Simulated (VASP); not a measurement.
Given:

```
CELL_PARAMETERS angstrom
      6.84471     0.00000     0.00000
      0.00000     5.68773     0.00000
      0.00000     0.00000     3.66468
ATOMIC_POSITIONS crystal
  Hg 0.61502 0.75000 0.74616
  Hg 0.38498 0.25000 0.25384
  Hg 0.88498 0.25000 0.24616
  Hg 0.11502 0.75000 0.75384
  O  0.86315 0.75000 0.08246
  O  0.13685 0.25000 0.91754
  O  0.63685 0.25000 0.58246
  O  0.36315 0.75000 0.41754
```

Computed with PBEsol GGA, VASP's PBE PAW potentials (set 64) (plane waves; VASP). Run with 400 eV cut-off, 3×3×5 Γ-centred mesh, Gaussian smearing of 0.010 eV, potentials Hg O.

At this cut-off the stress carries a Pulay error, which pulls relaxed volumes low.

Q: Which forces act on the atoms, in eV/Å?

A: 
| atom | Fx | Fy | Fz |
|---|---|---|---|
| Hg1 | 0.019 | 0.000 | -0.040 |
| Hg2 | -0.019 | 0.000 | 0.040 |
| Hg3 | -0.019 | 0.000 | -0.040 |
| Hg4 | 0.019 | 0.000 | 0.040 |
| O5 | 0.010 | 0.000 | -0.617 |
| O6 | -0.010 | 0.000 | 0.617 |
| O7 | -0.010 | 0.000 | -0.617 |
| O8 | 0.010 | 0.000 | 0.617 |

Q: Give the stress tensor in GPa (positive for a compressed cell).

A: 
```
-13.45    0.00    0.00
  0.00   -6.66    0.00
  0.00    0.00   -9.32
```
The pressure is its mean diagonal, -9.81 GPa.

The structure comes from a computed database's HgO entry (Pnma); how it stands against other phases isn't given here. The cell was not relaxed at this level.
